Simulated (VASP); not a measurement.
# YTe2 in VASP: notebook, part 2 of 2

VASP 6.6.1.

## (3) Single point, PBEsol

This run uses another cell than the first one, of 31.95 Å³/atom.

File INCAR:

```
SYSTEM = YTe2
  PREC = Accurate
  ENCUT = 520
  EDIFF = 1E-7
  ISMEAR = 0
  SIGMA = 0.05
  LREAL = .False.
  LASPH = .True.
  NELM = 80
  ALGO = Normal
  ISIF = 2
  LWAVE = .False.
  LCHARG = .False.
  GGA = PS
  NBANDS = 18
```

File KPOINTS:

```
regular mesh
0
Gamma
  8 8 8
  0 0 0
```

File POSCAR:

```
YTe2
1.0
    0.0000000000      3.6079169437      3.6443605492
    3.6443605492      0.0000000000      3.6443605492
    3.6443605492      3.6079169437      0.0000000000
Y Te
1 2
Direct
    0.0000000000      0.0000000000      0.0000000000
    0.2500000000      0.2500000000      0.2500000000
    0.7500000000      0.7500000000      0.7500000000
```

Potentials or basis: VASP PAW PBE potentials, release 64 (Y_sv, Te).

Run with:

```
cat potpaw_PBE.64/Y_sv/POTCAR potpaw_PBE.64/Te/POTCAR > POTCAR
mpirun -np 1 vasp_std > vasp.out
```

OUTCAR:

```text
SYSTEM = YTe2
   PREC = Accurate
   ENCUT = 520
   EDIFF = 1E-7
   ISMEAR = 0
   LREAL = .False.
   LASPH = .True.
   NELM = 80
   ISIF = 2
   GGA = PS

 ion  position               nearest neighbor table
   1  0.000  0.000  0.000-   3 3.15   3 3.15   3 3.15   2 3.15   3 3.15   2 3.15   2 3.15   2 3.15

   2  0.250  0.250  0.250-   1 3.15   1 3.15   1 3.15   1 3.15   3 3.61   3 3.61   3 3.64   3 3.64
                             3 3.64   3 3.64
   3  0.750  0.750  0.750-   1 3.15   1 3.15   1 3.15   1 3.15   2 3.61   2 3.61   2 3.64   2 3.64
                             2 3.64   2 3.64

  LATTYP: Found a body centered tetragonal cell.
 ALAT       =     5.1539041149
 C/A-ratio  =     1.4000714267

  Lattice vectors:

 A1 = (   0.0000000000,  -3.6079169437,   3.6443605492)
 A2 = (   0.0000000000,  -3.6079169437,  -3.6443605492)
 A3 = (   3.6443605492,   3.6079169437,   0.0000000000)

Analysis of symmetry for initial positions (statically):
=====================================================================
 Subroutine PRICEL returns:
 Original cell was already a primitive cell.

 Routine SETGRP: Setting up the symmetry group for a
 body centered tetragonal supercell.

[... 171 lines left out ...]
 val. band max:        4.8359596129   @ k =   0.2500   0.2500   0.0000
 cond. band min:       4.8640151696   @ k =   0.2500   0.0000   0.2500
 fundamental gap:      0.0280555567
 Fermi energy:         4.8401876430

 k-point     1 :       0.0000    0.0000    0.0000
  band No.  band energies     occupation
      1     -37.7469      2.00000
      2     -17.7671      2.00000
      3     -17.7671      2.00000
      4     -17.7668      2.00000
      5      -6.9966      2.00000
      6      -4.2950      2.00000
[... 481 lines left out ...]
      5      -6.2863      2.00000
      6      -5.1537      2.00000
[... 10 lines left out ...]
     17       9.7661      0.00000
     18      10.2974      0.00000

 [... further k-points ...]

------------------------ aborting loop because EDIFF is reached ----------------------------------------

  FORCE on cell =-STRESS in cart. coord.  units (eV):
  Direction    XX          YY          ZZ          XY          YZ          ZX
  --------------------------------------------------------------------------------------
  -------------------------------------------------------------------------------------
  Total        0.3378430      0.3869144      0.3378430      0.0000000      0.0000000      0.0000000
  in kB        5.6480210      6.4683906      5.6480210      0.0000000      0.0000000      0.0000000
  external PRESSURE =       5.9214775 kB  Pullay stress =       0.0000000 kB

 VOLUME and BASIS-vectors are now :
 -----------------------------------------------------------------------------
  energy-cutoff  :      520.00
  volume of cell :       95.84
      direct lattice vectors                 reciprocal lattice vectors
     0.000000000  3.607916944  3.644360549    -0.137198280  0.138584121  0.137198280
     3.644360549  0.000000000  3.644360549     0.137198280 -0.138584121  0.137198280
     3.644360549  3.607916944  0.000000000     0.137198280  0.138584121 -0.137198280

 POSITION                                       TOTAL-FORCE (eV/Angst)
 -----------------------------------------------------------------------------------
      0.00000      0.00000      0.00000         0.000000      0.000000     -0.000000
      1.82218      1.80396      1.82218         0.000000      0.000000      0.000000
      5.46654      5.41188      5.46654        -0.000000     -0.000000     -0.000000
 -----------------------------------------------------------------------------------
    total drift:                               -0.000000      0.000000      0.000000

  FREE ENERGIE OF THE ION-ELECTRON SYSTEM (eV)
  ---------------------------------------------------
  free  energy   TOTEN  =       -16.8024960511 eV

  energy  without entropy=      -16.8008012817  energy(sigma->0) =      -16.80164867
```

OSZICAR:

```text
N       E                     dE             d eps       ncg     rms          rms(c)
DAV:   1     0.965837860394E+02    0.96584E+02   -0.99345E+03  2124   0.109E+03
DAV:   2    -0.110504444418E+02   -0.10763E+03   -0.10559E+03  2696   0.214E+02
DAV:   3    -0.171807528245E+02   -0.61303E+01   -0.60639E+01  3082   0.411E+01
DAV:   4    -0.174478399985E+02   -0.26709E+00   -0.26643E+00  3252   0.791E+00
DAV:   5    -0.174524483724E+02   -0.46084E-02   -0.46062E-02  2986   0.105E+00    0.246E+01
DAV:   6    -0.168489877526E+02    0.60346E+00   -0.12204E+00  2602   0.505E+00    0.182E+01
DAV:   7    -0.168394659086E+02    0.95218E-02   -0.83098E-01  3356   0.409E+00    0.414E+00
DAV:   8    -0.168084572129E+02    0.31009E-01   -0.39594E-01  2490   0.287E+00    0.860E-01
DAV:   9    -0.168029944593E+02    0.54628E-02   -0.56220E-02  2376   0.114E+00    0.228E-01
DAV:  10    -0.168023807569E+02    0.61370E-03   -0.33090E-03  2466   0.312E-01    0.238E-01
DAV:  11    -0.168024961835E+02   -0.11543E-03   -0.34203E-04  2864   0.113E-01    0.627E-02
DAV:  12    -0.168024887025E+02    0.74810E-05   -0.11723E-04  2724   0.466E-02    0.431E-02
DAV:  13    -0.168024954177E+02   -0.67153E-05   -0.25533E-05  2538   0.270E-02    0.825E-03
DAV:  14    -0.168024960841E+02   -0.66636E-06   -0.11245E-06  2636   0.684E-03    0.113E-02
DAV:  15    -0.168024960511E+02    0.32948E-07   -0.48365E-07  2728   0.404E-03
   1 F= -.16802496E+02 E0= -.16801649E+02  d E =-.169477E-02
```

Wall time 73 s (1 thread of Intel Xeon 6975P-C (Granite Rapids), shared host); peak memory 0.32 GiB.

What came out:

```yaml
Free_energy: -16.8025 eV
Pressure: 0.6 GPa
Band_gap_on_the_k_mesh: zero (an odd number of electrons rules out a gap without spin polarisation)
```

Levels at points of the mesh, in eV from the Fermi level:
```
           k point  band 7  band 8  band 9  band 10  band 11  band 12  band 13  band 14  band 15  band 16
(0.00, 0.00, 0.00)   -3.49   -3.43   -3.43     0.15     0.15     0.30     1.50     1.56     4.17     4.17
(0.50, 0.00, 0.00)   -2.68   -2.67   -2.36    -1.84    -1.68    -1.67     1.98     2.00     3.31     5.25
(0.50, 0.50, 0.00)   -4.80   -3.32   -3.24    -0.43    -0.29     1.01     1.45     2.47     3.41     4.39
(0.50, 0.00, 0.50)   -4.82   -3.29   -3.29    -0.39    -0.39     1.02     1.56     2.46     3.46     4.44
```

Caveat: the PAW data sets were made with another functional, which shifts forces and pressure a little; spin-orbit coupling is left out, which moves the levels of the heavy elements; an odd number of electrons without spin polarisation forces a metal; a magnetic or distorted state may lie lower.

## (4) Single point, PBEsol (atom 2 (Te) moved 0.12 Å along y)

File INCAR:

```
  PREC = Accurate
  ENCUT = 520
  EDIFF = 1E-6
  ISMEAR = 0
  SIGMA = 0.05
  LREAL = False
  LASPH = True
  NELM = 80
  ALGO = Normal
  ISIF = 2
  LWAVE = False
  LCHARG = False
  GGA = PS
  NBANDS = 18
```

File KPOINTS:

```
Automatic mesh
0
Gamma
  8 8 8
```

File POSCAR:

```
YTe2
1.0
    0.0000000000      3.6443605492      3.6443605492
    3.6443605492      0.0000000000      3.6443605492
    3.6443605492      3.6443605492      0.0000000000
Y Te
1 2
Direct
    0.0000000000      0.0000000000      0.0000000000
    0.2664637936      0.2335362064      0.2664637936
    0.7500000000      0.7500000000      0.7500000000
```

Run with:

```
cat potpaw_PBE.64/Y_sv/POTCAR potpaw_PBE.64/Te/POTCAR > POTCAR
mpirun -np 1 vasp_std > vasp.out
```

It took 82 s on 1 thread of Intel Xeon 6975P-C (Granite Rapids), shared host; peak memory 0.37 GiB.

Results (log left out):

- Free energy: -16.7789 eV
- Pressure: 0.2 GPa
- Largest force: 0.429 eV/Å
- Band gap on the k mesh: zero (an odd number of electrons rules out a gap without spin polarisation)

Forces on the atoms (eV/Å):
```
Y    0.000  0.208  0.000
Te   0.000 -0.429  0.000
Te   0.000  0.221  0.000
```

Stress tensor (GPa, compression positive):
```
 0.22  0.00 -1.23
 0.00  0.10  0.00
-1.23  0.00  0.22
```

Levels at points of the mesh, in eV from the Fermi level:
```
           k point  band 9  band 10  band 11  band 12  band 13  band 14
(0.00, 0.00, 0.00)   -3.37     0.14     0.16     0.17     1.53     1.57
(0.50, 0.00, 0.00)   -2.37    -1.93    -1.72    -1.61     1.92     2.00
(0.00, 0.50, 0.00)   -2.23    -1.93    -1.73    -1.42     1.96     2.04
(0.50, 0.50, 0.00)   -3.26    -0.44    -0.36     1.06     1.45     2.44
(0.50, 0.00, 0.50)   -3.26    -0.51    -0.24     1.02     1.46     2.44
```

Caveat: the cell differs from its parent crystal (atom 2 (Te) moved 0.12 Å along y); the PAW data sets were made with another functional, which shifts forces and pressure a little; spin-orbit coupling is left out, which moves the levels of the heavy elements; an odd number of electrons without spin polarisation forces a metal; a magnetic or distorted state may lie lower.

## (5) The runs side by side

| cell | gap on the mesh (eV) | pressure (GPa) |
| --- | --- | --- |
| a = 5.222 Å, angles 60.0°, 3 atoms, atomic positions A | none | -1.9 |
| a = 5.128, b = 5.154 Å, angles 59.8, 60.3, 59.8°, 3 atoms, atomic positions A | none | 0.6 |
| a = 5.154 Å, angles 60.0°, 3 atoms, atomic positions B | none | 0.2 |

Alike in all rows: task single point; level PBEsol; potentials or basis VASP PAW PBE potentials, release 64 (Y_sv, Te); no spin polarisation; k mesh 8 × 8 × 8; cutoff (eV) 520; smearing gaussian 0.05 eV.

Caveats: the PAW data sets were made with another functional, which shifts forces and pressure a little; spin-orbit coupling is left out, which moves the levels of the heavy elements; an odd number of electrons without spin polarisation forces a metal; a magnetic or distorted state may lie lower.

Absolute energies hang on the potentials; compare differences alone.

The gap in the log of VASP goes by the Fermi energy; the results here count the filled bands.